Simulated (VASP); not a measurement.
Here is the system:

```
Sc
1.0
    1.65500    -2.86654     0.00000
    1.65500     2.86654     0.00000
    0.00000     0.00000     5.27000
Sc
2
Cartesian
  1.77500   1.00552   1.31750
  1.65500  -0.95552   3.95250
```

Method: PBE GGA, VASP's PBE PAW potentials (set 64) (plane waves; VASP 6.6.1). Settings: 400 eV cut-off, 10×10×5 Γ-centred mesh, first-order Methfessel-Paxton smearing of 0.10 eV, potentials Sc_sv.

Problem. The ions are relaxed. What does this cell relax into?

Solution. 
```
Sc
1.0
    1.65500    -2.86654     0.00000
    1.65500     2.86654     0.00000
    0.00000     0.00000     5.27000
Sc
2
Direct
  0.34751   0.68931   0.25000
  0.68003   0.35567   0.75000
```
Space group P6_3/mmc (194), at a tolerance of 0.03 Å.

Problem. How much energy does the relaxation gain?

Solution. The energy (σ→0) changes by -4.4 meV/atom, in 5 ionic steps.

The compound is Sc in the hcp structure. In the starting cell atoms are displaced from their ideal sites. This run relaxes the ions in a fixed cell. Symmetry was kept, so distortions that lower it aren't found.
